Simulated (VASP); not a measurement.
OSZICAR of a VASP run on Be₂C (antifluorite):

**OSZICAR**
```
       N       E                     dE             d eps       ncg     rms          rms(c)
DAV:   1     0.756346706389E+01    0.75635E+01   -0.42378E+03   568   0.918E+02
DAV:   2    -0.162076688915E+02   -0.23771E+02   -0.22804E+02   880   0.129E+02
DAV:   3    -0.166217887978E+02   -0.41412E+00   -0.41412E+00   672   0.179E+01
DAV:   4    -0.166238266823E+02   -0.20379E-02   -0.20379E-02   904   0.121E+00
DAV:   5    -0.166238272459E+02   -0.56360E-06   -0.56358E-06   688   0.173E-02    0.593E+00
DAV:   6    -0.153820628844E+02    0.12418E+01   -0.51765E+00   568   0.131E+01    0.221E+00
DAV:   7    -0.153333444941E+02    0.48718E-01   -0.19152E-01   864   0.345E+00    0.129E+00
DAV:   8    -0.153271717371E+02    0.61728E-02   -0.13925E-02   560   0.159E+00    0.183E-01
DAV:   9    -0.153272088199E+02   -0.37083E-04   -0.62172E-05   904   0.843E-02    0.147E-01
DAV:  10    -0.153272709503E+02   -0.62130E-04   -0.24549E-04   632   0.148E-01    0.210E-02
DAV:  11    -0.153272607746E+02    0.10176E-04   -0.46848E-05   640   0.403E-02    0.521E-03
DAV:  12    -0.153272610431E+02   -0.26854E-06   -0.23251E-06   712   0.148E-02    0.122E-03
DAV:  13    -0.153272610918E+02   -0.48662E-07   -0.23016E-07   680   0.344E-03
   1 F= -.15327261E+02 E0= -.15327261E+02  d E =-.394496E-13
```

Task: Which electronic solver shows in the log?

Result: It is blocked Davidson (ALGO = Normal, or the opening steps of other solvers). The INCAR had ALGO = Normal.

Task: Can the final energy be trusted as converged?

Result: The run converged. It stopped with EDIFF = 1E-7, NELM = 100 (optB88-vdW, plane waves, VASP's PBE PAW potentials (set 64)).

The compound is Be2C in the antifluorite structure. This cell is one point of a volume scan, at 0.97 of the reference volume.
